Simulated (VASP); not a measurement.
A convergence study with VASP on HgTe (zinc blende): a few settings are varied, all else stays as given below, so the limit is that of these other settings.

```yaml
crystal:
  lattice:
    - [0.00000, 3.23000, 3.23000]
    - [3.23000, 0.00000, 3.23000]
    - [3.23000, 3.23000, 0.00000]
  atoms:
    - { symbol: Hg, position: [0.00000, 0.00000, 0.00000] }
    - { symbol: Te, position: [0.25000, 0.25000, 0.25000] }
```

Method: HSE06 screened hybrid, VASP's PBE PAW potentials (set 64) (plane waves; VASP). The last row used: 400 eV cut-off, 4×4×4 Γ-centred mesh, Gaussian smearing of 0.050 eV, potentials Hg Te.

```
setting                           E (eV/atom)  pressure (GPa)  electronic steps
--------------------------------  -----------  --------------  ----------------
ENCUT = 300, PRECFOCK = Fast              ___            2.33                14
ENCUT = 400, PRECFOCK = Fast          -2.3266            2.60                18
ENCUT = 520, PRECFOCK = Fast          -2.3266            2.60                18
ENCUT = 300, PRECFOCK = Normal        -2.3254            2.33                14
ENCUT = 400, PRECFOCK = Normal        -2.3268            2.59                18
ENCUT = 520, PRECFOCK = Normal        -2.3268            2.60                18
ENCUT = 300, PRECFOCK = Accurate      -2.3254            2.33                14
ENCUT = 400, PRECFOCK = Accurate      -2.3268            2.59                18
```

Q: Some entries are withheld; supply them.

A: 
- ENCUT = 300, PRECFOCK = Fast, E (eV/atom): -2.3252

Left out are rungs that failed or repeat a setting and relaxations that didn't move; long series are thinned to 24 rows.

The compound is HgTe in the zinc blende structure. The cell was not relaxed at this level.
